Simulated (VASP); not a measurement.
A convergence study with VASP on NbC (rock salt): one setting is varied, all else stays as given below, so the limit is that of these other settings. The cell's lengths are 1 % over those of the tabulated start and one atom is moved, so it is off equilibrium.

```xyz
2
Lattice="0.0000 2.2574 2.2574 2.2574 0.0000 2.2574 2.2574 2.2574 0.0000" Properties=species:S:1:pos:R:3 pbc="T T T"
Nb     0.0000     0.0000     0.0000
C      2.3180     2.2574     2.2573
```

These are PBE GGA, VASP's PBE PAW potentials (set 64) (plane waves; VASP) values and carry that method's errors. The tightest run used: 1000 eV cut-off, 16×16×16 Γ-centred mesh, first-order Methfessel-Paxton smearing of 0.10 eV, potentials Nb_sv C.

```csv
setting,E (eV/atom),pressure (GPa),plane waves
ENCUT = 250,-10.2415,-29.57,216
ENCUT = 300,-10.2666,-12.66,290
ENCUT = 350,-10.2590,-8.90,360
ENCUT = 400,-10.2621,-6.91,444
```

Task: These are the cheaper rows. Estimate the results at ENCUT = 1000, and how far the last row shown lies from them.

Result: 
```
quantity        tightest run  last row shown is off by
--------------  ------------  ------------------------
E (eV/atom)         -10.2614                   -0.0008
pressure (GPa)         -5.70                     -1.21
```

Left out are rungs that failed or repeat a setting and relaxations that didn't move; long series are thinned to 24 rows.

The compound is NbC in the rock salt structure. The cell was not relaxed at this level, it is distorted from the ideal structure. The electron count is odd and the run is not spin-polarised, which forces a metal.
